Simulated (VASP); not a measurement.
# Si (P1) in VASP: a series of runs

The runs below take Si through single point, with PBE.

Everything below comes from runs of VASP 6.6.1. Logs are shortened: lines on timing, memory, paths and dates and some standing lists are left out, and cuts for length are marked.

## (1) The cell of the first run

The typed cell holds 16 atoms: a = 8.045 Å, b = 8.045 Å, c = 8.045 Å, α = 60.00°, β = 60.00°, γ = 60.00°.

## (2) Single point, PBE

INCAR reads:

```
ALGO     = Normal         # electronic algorithm
EDIFF    = 1E-7           # SCF threshold, eV
ENCUT    = 520            # plane-wave cutoff, eV
GGA      = PE             # functional
ISIF     = 2              # what is computed and relaxed
ISMEAR   = -1             # smearing method
LASPH    = True           # aspherical terms in the spheres
LCHARG   = False          # write CHGCAR
LREAL    = Auto         
LWAVE    = False          # write WAVECAR
NBANDS   = 46             # bands
NELM     = 80             # most SCF steps
PREC     = Accurate       # precision mode
SIGMA    = 0.17           # smearing width, eV
```

KPOINTS reads:

```
k-points
0
Gamma
  2 2 2
```

POSCAR reads:

```
Si
1.0
    0.0000000000      5.6889540000      5.6889540000
    5.6889540000      0.0000000000      5.6889540000
    5.6889540000      5.6889540000      0.0000000000
Si
16
Direct
    0.0041044452     -0.0070048026      0.0234050056
    0.1263325385      0.1174556869      0.1417132218
    0.0250309635     -0.0074530397      0.5294997991
    0.1231157784      0.1356664160      0.6528265126
    0.0139832384      0.4922433896      0.0089559522
    0.1416165432      0.6170114928      0.1245308013
   -0.0362368899      0.5045655142      0.5107880992
    0.1145904854      0.6074051574      0.6275143023
    0.4921994447     -0.0256461908      0.0263141520
    0.6120369404      0.1189761773      0.1489816933
    0.4844739472     -0.0156179853      0.5206668924
    0.6136013756      0.1124196118      0.6301597798
    0.5195594832      0.4791654142     -0.0023290749
    0.6067723522      0.5918486949      0.1523302878
    0.4836214179      0.4757113522      0.5091269854
    0.5980185461      0.6262486918      0.6351958550
```

Potentials or basis: VASP PAW PBE potentials, release 64 (Si).

Launch:

```bash
$ cat potpaw_PBE.64/Si/POTCAR > POTCAR
$ mpirun -np 1 vasp_std > vasp.out
```

OUTCAR:

```text
EDIFF = 1E-7
   ENCUT = 520
   GGA = PE
   ISIF = 2
   ISMEAR = -1
   LASPH = True
   LREAL = Auto
   NELM = 80
   PREC = Accurate

 ion  position               nearest neighbor table
   1  0.004  0.993  0.023-   2 2.40   4 2.44   6 2.48  10 2.58
   2  0.126  0.117  0.142-   1 2.40   9 2.41   5 2.46   3 2.56
   3  0.025  0.993  0.529-   4 2.40   2 2.56   8 2.58  12 2.73
   4  0.123  0.136  0.653-  11 2.39   3 2.40   1 2.44   7 2.45
   5  0.014  0.492  0.009-   6 2.42   2 2.46   8 2.52  14 2.69
   6  0.142  0.617  0.125-   5 2.42   1 2.48  13 2.48   7 2.56
[... 8 lines left out ...]
  15  0.484  0.476  0.509-  14 2.34  12 2.39   8 2.42  16 2.57
  16  0.598  0.626  0.635-  11 2.35  13 2.40   7 2.40  15 2.57

  LATTYP: Found a face centered cubic cell.
 ALAT       =    11.3779080000

  Lattice vectors:

 A1 = (   0.0000000000,   5.6889540000,   5.6889540000)
 A2 = (   5.6889540000,   0.0000000000,   5.6889540000)
 A3 = (   5.6889540000,   5.6889540000,   0.0000000000)

Analysis of symmetry for initial positions (statically):
=====================================================================
 Subroutine PRICEL returns:
 Original cell was already a primitive cell.

 Routine SETGRP: Setting up the symmetry group for a
 face centered cubic supercell.

 Subroutine GETGRP returns: Found  1 space group operations
 (whereof  1 operations were pure point group operations)
 out of a pool of 48 trial point group operations.

The static configuration has the point symmetry C_1 .

Analysis of symmetry for dynamics (positions and initial velocities):
=====================================================================
 Subroutine PRICEL returns:
 Original cell was already a primitive cell.

 Routine SETGRP: Setting up the symmetry group for a
 face centered cubic supercell.

 Subroutine GETGRP returns: Found  1 space group operations
 (whereof  1 operations were pure point group operations)
 out of a pool of 48 trial point group operations.

The dynamic configuration has the point symmetry C_1 .

 Subroutine INISYM returns: Found  1 space group operations
 (whereof  1 operations are pure point group operations),
 and found     1 'primitive' translations

----------------------------------------------------------------------------------------

                                     Primitive cell

  volume of cell :     368.2369

  direct lattice vectors                    reciprocal lattice vectors
     0.000000000  5.688954000  5.688954000    -0.087889619  0.087889619  0.087889619
     5.688954000  0.000000000  5.688954000     0.087889619 -0.087889619  0.087889619
     5.688954000  5.688954000  0.000000000     0.087889619  0.087889619 -0.087889619

  length of vectors
     8.045395903  8.045395903  8.045395903     0.152229286  0.152229286  0.152229286

  position of ions in fractional coordinates (direct lattice)
     0.004104445  0.992995197  0.023405006
     0.126332539  0.117455687  0.141713222
     0.025030964  0.992546960  0.529499799
     0.123115778  0.135666416  0.652826513
     0.013983238  0.492243390  0.008955952
     0.141616543  0.617011493  0.124530801
[... 8 lines left out ...]
     0.483621418  0.475711352  0.509126985
     0.598018546  0.626248692  0.635195855

  ion indices of the primitive-cell ions
   primitive index   ion index
                 1           1
                 2           2
                 3           3
                 4           4
                 5           5
                 6           6
[... 8 lines left out ...]
                15          15
                16          16

----------------------------------------------------------------------------------------

 KPOINTS: k-points

Automatic generation of k-mesh.
 Grid dimensions read from file:
 generate k-points for:    2    2    2

 Generating k-lattice:

  Cartesian coordinates                     Fractional coordinates (reciprocal lattice)
    -0.043944810  0.043944810  0.043944810     0.500000000  0.000000000  0.000000000
     0.043944810 -0.043944810  0.043944810     0.000000000  0.500000000  0.000000000
     0.043944810  0.043944810 -0.043944810     0.000000000  0.000000000  0.500000000

  Length of vectors
     0.076114643  0.076114643  0.076114643

  Shift w.r.t. Gamma in fractional coordinates (k-lattice)
     0.000000000  0.000000000  0.000000000

 Subroutine IBZKPT returns following result:
 ===========================================

 Found      8 irreducible k-points:

 Following reciprocal coordinates:
            Coordinates               Weight
  0.000000  0.000000  0.000000      1.000000
  0.500000  0.000000  0.000000      1.000000
  0.000000  0.500000  0.000000      1.000000
  0.000000  0.000000  0.500000      1.000000
  0.500000  0.500000  0.500000      1.000000
  0.500000  0.500000  0.000000      1.000000
  0.000000  0.500000  0.500000      1.000000
  0.500000  0.000000  0.500000      1.000000
   k-points           NKPTS =      8   k-points in BZ     NKDIM =      8   number of bands    NBANDS=     46
   number of dos      NEDOS =    301   number of ions     NIONS =     16
   total plane-waves  NPLWV = 216000
   dimension x,y,z NGX =    60 NGY =   60 NGZ =   60
   dimension x,y,z NGXF=   120 NGYF=  120 NGZF=  120
   ions per type =              16
   NGX,Y,Z   is equivalent  to a cutoff of  12.40, 12.40, 12.40 a.u.
   NGXF,Y,Z  is equivalent  to a cutoff of  24.80, 24.80, 24.80 a.u.
 SYSTEM =  unknown system
   PREC   = accura    normal or accurate (medium, high low for compatibility)
   ISTART =      0    job   : 0-new  1-cont  2-samecut
   ICHARG =      2    charge: 1-file 2-atom 10-const
   ISPIN  =      1    spin polarized calculation?
   LNONCOLLINEAR =      F non collinear calculations
   LSORBIT =      F    spin-orbit coupling
   LASPH  =      T    aspherical Exc in radial PAW
   ENCUT  =  520.0 eV  38.22 Ry    6.18 a.u.  14.96 14.96 14.96*2*pi/ulx,y,z
   NELM   =     80;   NELMIN=  2; NELMDL= -5     # of ELM steps
   EDIFF  = 0.1E-06   stopping-criterion for ELM
   LREAL  =      T    real-space projection
   EDIFFG = 0.1E-05   stopping-criterion for IOM
   NSW    =      0    number of steps for IOM
   IBRION =     -1    ionic relax: 0-MD 1-quasi-New 2-CG
   NFREE  =      0    steps in history (QN), initial steepest desc. (CG)
   ISIF   =      2    stress and relaxation
   ISYM   =      2    0-nonsym 1-usesym 2-fastsym
   POTIM  = 0.5000    time-step for ionic-motion
   TEBEG  =    0.0;   TEEND  =   0.0 temperature during run
   PSTRESS=    0.0 pullay stress
   NELECT =      64.0000    total number of electrons
   NUPDOWN=      -1.0000    fix difference up-down
   EMIN   =  10.00;   EMAX   =-10.00  energy-range for DOS
   EFERMI =   0.00;   METHOD = LEGACY
   ISMEAR =    -1;   SIGMA  =   0.17  broadening in eV -4-tet -1-fermi 0-gaus
   EFERMI_NEDOS =   21; number of points for ismear=-14 and -15
   IALGO  =     38    algorithm
   IMIX   =      4    mixing-type and parameters
     AMIX     =   0.40;   BMIX     =  1.00
     AMIX_MAG =   1.60;   BMIX_MAG =  1.00
  volume/ion in A,a.u.               =      23.01       155.31
  Fermi-wavevector in a.u.,A,eV,Ry     =   0.913606  1.726465 11.356462  0.834676
  Thomas-Fermi vector in A             =   2.038137
   LORBIT       =      0    0 simple, 1 ext, 2 COOP (PROOUT), +10 PAW based schemes
   GGA     = PE    functional components
   LHFCALC =     F    Hartree Fock is set to
   AEXX    =    0.0000 exact exchange contribution
   IVDW    =     0    specifies the selected vdW correction
   LEPSILON=     F    determine dielectric tensor
   LRPA    =     F    only Hartree local field effects (RPA)
 non-spin polarized calculation
  energy-cutoff  :      520.00
  volume of cell :      368.24
 maximum number of plane-waves:      9922
 NGX is ok and might be reduce to    60
   NGX = 29   NGY = 29   NGZ = 29

 number of electron      64.0000000 magnetization

 Free energy of the ion-electron system (eV)
  ---------------------------------------------------
  ext. energy  EPLUGINS =         0.00000000
  ---------------------------------------------------
  free energy    TOTEN  =       -82.92042795 eV

  energy without entropy =      -82.70330522  energy(sigma->0) =      -82.81186658

 E-fermi :   4.8731     XC(G=0):  -8.8666

 val. band max:        4.8067308409   @ k =   0.0000   0.0000   0.0000
 cond. band min:       5.0961915684   @ k =   0.0000   0.0000   0.0000
 fundamental gap:      0.2894607275
 Fermi energy:         4.8731430254

 k-point     1 :       0.0000    0.0000    0.0000
  band No.  band energies     occupation
      1      -6.6209      2.00000
      2      -4.7490      2.00000
      3      -4.6844      2.00000
      4      -4.5201      2.00000
      5      -4.4386      2.00000
      6      -3.2331      2.00000
[... 36 lines left out ...]
     43       6.3346      0.00037
     44       6.8939      0.00001

 k-point     2 :       0.5000    0.0000    0.0000
  band No.  band energies     occupation
      1      -6.0889      2.00000
      2      -5.7547      2.00000
      3      -4.5666      2.00000
      4      -4.4115      2.00000
      5      -4.2250      2.00000
      6      -4.0392      2.00000
[... 36 lines left out ...]
     43       7.9688      0.00000
     44       8.1496      0.00000

 k-point     3 :       0.0000    0.5000    0.0000
  band No.  band energies     occupation
      1      -5.9951      2.00000
      2      -5.8468      2.00000
      3      -4.5335      2.00000
      4      -4.4558      2.00000
      5      -4.2386      2.00000
      6      -4.1660      2.00000
[... 224 lines left out ...]
     43       8.6037      0.00000
     44       8.6993      0.00000

 k-point     8 :       0.5000    0.0000    0.5000
  band No.  band energies     occupation
      1      -5.7661      2.00000
      2      -5.6773      2.00000
      3      -4.9400      2.00000
      4      -4.8479      2.00000
      5      -4.6999      2.00000
      6      -4.4691      2.00000
[... 36 lines left out ...]
     43       8.5198      0.00000
     44       8.5886      0.00000
 [bands above 44 left out]

------------------------ aborting loop because EDIFF is reached ----------------------------------------

  FORCE on cell =-STRESS in cart. coord.  units (eV):
  Direction    XX          YY          ZZ          XY          YZ          ZX
  --------------------------------------------------------------------------------------
  -------------------------------------------------------------------------------------
  Total      -16.7962267    -16.7440283    -17.2901230      0.0844395     -0.4808887      0.8556312
  in kB      -73.0794127    -72.8523005    -75.2283271      0.3673916     -2.0923189      3.7228018
  external PRESSURE =     -73.7200134 kB  Pullay stress =       0.0000000 kB

 VOLUME and BASIS-vectors are now :
 -----------------------------------------------------------------------------
  energy-cutoff  :      520.00
  volume of cell :      368.24
      direct lattice vectors                 reciprocal lattice vectors
     0.000000000  5.688954000  5.688954000    -0.087889619  0.087889619  0.087889619
     5.688954000  0.000000000  5.688954000     0.087889619 -0.087889619  0.087889619
     5.688954000  5.688954000  0.000000000     0.087889619  0.087889619 -0.087889619

 POSITION                                       TOTAL-FORCE (eV/Angst)
 -----------------------------------------------------------------------------------
      5.78225      0.15650      5.67245         0.139420     -0.332287     -0.473294
      1.47440      1.52490      1.38690         0.680332      0.633255      0.097877
      8.65885      3.15470      5.78895        -0.805414     -1.541070     -1.217441
      4.48570      4.41430      1.47220        -0.084972     -0.357143     -0.611669
      2.85130      0.13050      2.87990        -0.269560     -0.794375     -0.844507
      4.21860      1.51410      4.31580         0.439615     -0.030376     -0.397124
[... 8 lines left out ...]
      5.60270      5.64770      5.45760         0.651128      0.300890     -0.102393
      7.17630      7.01570      6.96480        -0.965779      0.012199     -0.623337
 -----------------------------------------------------------------------------------
    total drift:                               -0.000151      0.003918     -0.003053

  FREE ENERGIE OF THE ION-ELECTRON SYSTEM (eV)
  ---------------------------------------------------
  free  energy   TOTEN  =       -82.9204279478 eV

  energy  without entropy=      -82.7033052173  energy(sigma->0) =      -82.81186658
```

Wall time 3.3 min (1 thread of Intel Xeon Platinum 8375C at 2.90GHz (Ice Lake), shared host); peak memory 0.47 GiB.

What came out:

```yaml
Free_energy: -82.9204 eV
Pressure: -7.4 GPa
Largest_force: 2.123 eV/Å
Band_gap_on_the_k_mesh: 0.29 eV
```

Forces on the atoms (eV/Å):
```
Si   0.139 -0.332 -0.473
Si   0.680  0.633  0.098
Si  -0.805 -1.541 -1.217
Si  -0.085 -0.357 -0.612
Si  -0.270 -0.794 -0.845
Si   0.440 -0.030 -0.397
Si  -0.583  0.534  1.040
Si   1.180  0.327  0.430
Si  -0.305 -0.240  0.542
Si  -1.320  0.265 -0.307
Si   0.470 -0.252  1.023
Si   0.118  1.693  0.115
Si   0.722 -0.517 -0.748
Si  -0.066  0.298  2.077
Si   0.651  0.301 -0.102
Si  -0.966  0.012 -0.623
```

Stress tensor (GPa, compression positive):
```
-7.31  0.04  0.37
 0.04 -7.29 -0.21
 0.37 -0.21 -7.52
```

Levels at points of the mesh, in eV from the valence-band top:
```tsv
k point	band 28	band 29	band 30	band 31	band 32	band 33	band 34	band 35	band 36	band 37
(0.00, 0.00, 0.00)	-1.16	-0.84	-0.42	-0.21	0.00	0.29	0.36	0.46	0.51	0.63
(0.50, 0.00, 0.00)	-1.97	-1.15	-1.07	-0.85	-0.62	0.71	0.98	1.06	1.21	1.22
(0.00, 0.50, 0.00)	-1.89	-1.09	-0.86	-0.79	-0.54	1.01	1.06	1.09	1.12	1.27
(0.00, 0.00, 0.50)	-1.96	-1.06	-0.99	-0.78	-0.63	0.85	1.02	1.09	1.13	1.22
(0.50, 0.50, 0.50)	-1.53	-1.25	-1.05	-0.68	-0.44	0.76	0.86	1.05	1.28	1.40
(0.50, 0.50, 0.00)	-1.79	-1.48	-1.26	-1.24	-1.12	0.76	0.96	1.71	1.83	2.07
(0.00, 0.50, 0.50)	-1.71	-1.43	-1.38	-1.21	-1.11	0.80	0.90	1.83	1.87	1.93
(0.50, 0.00, 0.50)	-1.87	-1.54	-1.40	-1.30	-0.95	0.80	0.88	1.79	1.81	1.96
```

Caveat: the k points lie up to 0.48 Å⁻¹ apart; forces of over 1 eV/Å act on the atoms, so gaps and moduli don't describe the material at rest. A k mesh can miss the band edges.

(Part 1 of 2 ends here.)
